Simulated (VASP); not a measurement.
Calculation: PBE GGA, VASP's PBE PAW potentials (set 64) (plane waves; VASP). Each cell was relaxed at this level, without spin-orbit coupling.

Q: Which of these comes out without a gap?
A) Be, P6_3/mmc (194)
B) PbSe, Fm-3m (225)
C) CaF2, Fm-3m (225)
D) K2S, Fm-3m (225)

A: A, Be, P6_3/mmc (194). The others have gaps of 2.32 eV (K2S, Fm-3m (225)), 7.10 eV (CaF2, Fm-3m (225)), 0.43 eV (PbSe, Fm-3m (225)).
